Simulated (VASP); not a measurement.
**Mn (relaxed from the fcc structure, space group Fm-3m): computed properties**

Computed with PBEsol GGA, VASP's PBE PAW potentials (set 64) (plane waves; VASP 6.6.1).

- space group = Fm-3m (225)
- cell = a = b = c = 3.454 Å, α = β = γ = 90.00°
- volume per atom = 10.30 Å³/atom
- band gap (over mesh and band path) = none (metal, semimetal or under 0.01 eV)
- band gap with spin-orbit coupling = none (metallic)
- density = 8.86 g/cm³

```
Mn
1.0
    0.00000     1.72685     1.72685
    1.72685     0.00000     1.72685
    1.72685     1.72685     0.00000
Mn
1
Cartesian
  0.00000   0.00000   0.00000
```

The structure was generated: Mn was put into the fcc type (Fm-3m), which need not be its known phase. It was relaxed first, which changed the volume by -10 %. Symmetry was kept, so distortions that lower it aren't found.
